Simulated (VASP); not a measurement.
These are PBE GGA, VASP's PBE PAW potentials (set 64) (plane waves; VASP) values and carry that method's errors.

The input files of a VASP run:

### INCAR
```
ENCUT = 400   # plane-wave cut-off (eV)
SYSTEM = Ru16H
ISMEAR = 1   # Methfessel-Paxton
LASPH = .TRUE.   # aspherical one-centre terms
EDIFF = 1E-6   # SCF stop (eV)
DIPOL = 0.5 0.5 0.5
ALGO = Normal
LMAXMIX = 4   # l cut-off of mixed one-centre charges
LCHARG = .FALSE.
LVHAR = .TRUE.
PREC = Normal
SIGMA = 0.1   # width (eV)
LORBIT = 11   # lm-projected
NELMIN = 4
GGA = PE   # PBE
LWAVE = .FALSE.
LREAL = .FALSE.   # projection in real space or not
NELM = 100   # most electronic steps
LDIPOL = .TRUE.
IDIPOL = 3
```

### POSCAR
```
Ru16H
1.0
  5.4320204539   0.0000000000   0.0000000000
  2.7160102269   4.7042680191   0.0000000000
  0.0000000000   0.0000000000  20.4066461649
Ru H
16 1
Cart
  5.4365357117   1.5701497689   7.0748690625
  2.7114895376   1.5701497689   7.0748690625
  6.7900228511   3.9145920590   7.0733043564
  4.0740126244   3.9112002022   7.0657731408
  2.7204630119   4.6984430622   9.1436634836
  5.4275676689   4.6984430622   9.1436634836
  1.3580051135   2.3423631019   9.1361776116
  4.0740153401   2.3513908617   9.1516578240
  5.4285215993   1.5647870041  11.2862778147
  2.7195036500   1.5647870041  11.2862778147
  6.7900228511   3.9143719227  11.2621604546
  4.0740126244   3.9294954609  11.2910665240
  5.4076367399   0.0064450692  13.3763404486
  2.7403939410   0.0064450692  13.3763404486
  6.7900255673   2.3608523391  13.3427063899
  4.0740153404   2.3490750310  13.3578782375
  1.3580051137   0.0173194999  14.5480066796
```

### KPOINTS
```
Automatic
0
Gamma
 6 6 1
```

POTCAR, in this order: Ru H (PBE.64 set). Program: vasp_std. Read from the step before: WAVECAR.

The run wrote:

File OSZICAR:
```
       N       E                     dE             d eps       ncg     rms          rms(c)
DAV:   1    -0.143515521827E+03   -0.14352E+03   -0.55641E-03  3532   0.273E-01    0.273E-01
DAV:   2    -0.143806850681E+03   -0.29133E+00   -0.14371E+00  3463   0.452E+00    0.418E+00
DAV:   3    -0.143512530667E+03    0.29432E+00   -0.11940E+00  3940   0.414E+00    0.123E-01
DAV:   4    -0.143514663748E+03   -0.21331E-02   -0.24573E-02  2754   0.381E-01    0.159E-01
DAV:   5    -0.143514316403E+03    0.34734E-03   -0.17839E-03  2868   0.189E-01    0.609E-02
DAV:   6    -0.143514297128E+03    0.19275E-04   -0.27619E-04  3020   0.669E-02    0.402E-02
DAV:   7    -0.143514277876E+03    0.19252E-04   -0.52315E-05  3084   0.295E-02    0.213E-02
DAV:   8    -0.143514275902E+03    0.19740E-05   -0.49525E-06  2084   0.950E-03    0.181E-02
DAV:   9    -0.143514274388E+03    0.15139E-05   -0.19423E-06  1500   0.572E-03    0.160E-02
DAV:  10    -0.143514272453E+03    0.19353E-05   -0.33284E-06  1844   0.640E-03    0.119E-02
DAV:  11    -0.143514270548E+03    0.19044E-05   -0.76239E-06  2532   0.907E-03    0.387E-03
DAV:  12    -0.143514270526E+03    0.22022E-07   -0.79710E-07  1324   0.401E-03
   1 F= -.14351427E+03 E0= -.14351351E+03  d E =-.228134E-02
```

OUTCAR:
```
------------------------ aborting loop because EDIFF is reached ----------------------------------------
  FORCE on cell =-STRESS in cart. coord.  units (eV):
  Direction    XX          YY          ZZ          XY          YZ          ZX
  --------------------------------------------------------------------------------------
  Total      -10.6066482    -11.1836449     -0.1253650      0.0000000      0.1860810     -0.0000000
  in kB      -32.5884467    -34.3612427     -0.3851782      0.0000000      0.5717256     -0.0000000
  external PRESSURE =     -22.4449559 kB  Pullay stress =       0.0000000 kB
  volume of cell :      521.46
      direct lattice vectors                 reciprocal lattice vectors
     5.432020454  0.000000000  0.000000000     0.184093563 -0.106286461  0.000000000
     2.716010227  4.704268019  0.000000000     0.000000000  0.212572922  0.000000000
     0.000000000  0.000000000 20.406646165     0.000000000  0.000000000  0.049003643
 POSITION                                       TOTAL-FORCE (eV/Angst)
 -----------------------------------------------------------------------------------
      5.43654      1.57015      7.07487         0.003316     -0.005054      0.009043
      2.71149      1.57015      7.07487        -0.003316     -0.005054      0.009043
      6.79002      3.91459      7.07330         0.000000     -0.004180      0.003472
      4.07401      3.91120      7.06577        -0.000000      0.000571      0.003909
      2.72046      4.69844      9.14366        -0.003107      0.000531     -0.005841
      5.42757      4.69844      9.14366         0.003107      0.000531     -0.005841
      1.35801      2.34236      9.13618         0.000000     -0.013461      0.003555
      4.07402      2.35139      9.15166         0.000000     -0.002210      0.010288
      5.42852      1.56479     11.28628         0.001369      0.004814     -0.012845
      2.71950      1.56479     11.28628        -0.001369      0.004814     -0.012845
      6.79002      3.91437     11.26216         0.000000     -0.011458     -0.009773
      4.07401      3.92950     11.29107         0.000000     -0.001929     -0.004935
      5.40764      0.00645     13.37634        -0.003583      0.001141      0.009343
      2.74039      0.00645     13.37634         0.003583      0.001141      0.009343
      6.79003      2.36085     13.34271         0.000000     -0.003064     -0.000206
      4.07402      2.34908     13.35788        -0.000000      0.006942     -0.003746
      1.35801      0.01732     14.54801        -0.000000      0.025924     -0.001964
 -----------------------------------------------------------------------------------
    total drift:                                0.001122     -0.000774      0.001662
  FREE ENERGIE OF THE ION-ELECTRON SYSTEM (eV)
  ---------------------------------------------------
  free  energy   TOTEN  =      -143.5142705261 eV

  energy  without entropy=     -143.5119891888  energy(sigma->0) =     -143.51351008

 total charge

# of ion       s       p       d       tot
------------------------------------------
    1        0.610   0.602   6.544   7.755
    2        0.610   0.602   6.544   7.755
    3        0.607   0.603   6.542   7.753
    4        0.608   0.601   6.536   7.745
    5        0.639   0.832   6.590   8.061
    6        0.639   0.832   6.590   8.061
    7        0.642   0.836   6.589   8.067
    8        0.637   0.829   6.590   8.056
    9        0.638   0.831   6.590   8.059
   10        0.638   0.831   6.590   8.059
   11        0.638   0.829   6.604   8.071
   12        0.634   0.824   6.583   8.041
   13        0.609   0.683   6.576   7.869
   14        0.609   0.683   6.576   7.869
   15        0.604   0.606   6.543   7.752
   16        0.602   0.597   6.548   7.747
   17        0.506   0.018   0.000   0.524
--------------------------------------------------
tot         10.469  11.640 105.134 127.243
```
(Selected blocks of OUTCAR.)

The cell is a thin slab with vacuum, built from Ru (hcp): (001) face, H adsorbed.
